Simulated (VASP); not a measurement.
All values below come from r2SCAN meta-GGA, VASP's PBE PAW potentials (set 64) (plane waves; VASP). For the first row: Settings: 400 eV cut-off, 12×12×12 Γ-centred mesh, tetrahedra with Blöchl corrections, potentials Sc_sv Al.

| system | energy (eV/atom) |
|---|---|
| ScAl3 (space group I4/mmm) | -8.2712 |
| Sc (hcp) | -11.3541 |
| Al (fcc) | -6.7382 |

The ScAl3 cell is the hypothetical tetragonal D0_22 structure; the real compound is cubic (L1_2). The references are the elements' solids at the same level; no temperature or zero-point terms are added.

What is the formation energy per atom of ScAl3 in this tetragonal structure?

The references average (1×(-11.3541) + 3×(-6.7382))/4 = -7.8922 eV, so the formation energy is -8.2712 − (-7.8922) = -0.379 eV/atom.
